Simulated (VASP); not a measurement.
Elastic constants (GPa) of a crystal from VASP with PBE GGA with D3 dispersion (Becke-Johnson damping), VASP's PBE PAW potentials (set 64):

|  | xx | yy | zz | yz | xz | xy |
|---|---|---|---|---|---|---|
| xx | 269.5 | 54.5 | 54.5 | 0.0 | 0.0 | 0.0 |
| yy | 54.5 | 269.5 | 54.5 | 0.0 | 0.0 | 0.0 |
| zz | 54.5 | 54.5 | 269.5 | 0.0 | 0.0 | 0.0 |
| yz | 0.0 | 0.0 | 0.0 | 20.0 | 0.0 | 0.0 |
| xz | 0.0 | 0.0 | 0.0 | 0.0 | 20.0 | 0.0 |
| xy | 0.0 | 0.0 | 0.0 | 0.0 | 0.0 | 20.0 |

Question: Work out the Voigt, Reuss and Hill moduli, Young's modulus and Poisson's ratio.

Answer: All eigenvalues are positive (smallest 20.0 GPa), so the crystal is stable. K_V = (C11+C22+C33+2(C12+C13+C23))/9 = (808.5 + 2×163.5)/9 = 126.2 GPa; G_V = (808.5 − 163.5 + 3×60.0)/15 = 55.0 GPa. From the compliances, K_R = 126.2 GPa and G_R = 29.7 GPa. Hill: K = 126.2 GPa, G = 42.3 GPa, E = 9KG/(3K+G) = 114.2 GPa, ν = (3K−2G)/(2(3K+G)) = 0.349. K/G = 2.98, above Pugh's 1.75; universal anisotropy A^U = 4.27.

Question: With a density of 6.26 g/cm³, what are the mean sound speeds?

Answer: v_l = √((K+4G/3)/ρ) = 5.40 km/s and v_t = √(G/ρ) = 2.60 km/s. The crystal is Cu$_{3}$N (space group Pm-3m), cubic.

The structure comes from a measured Cu3N entry (Pm-3m) of the Crystallography Open Database, whose conditions weren't checked. It was relaxed first.
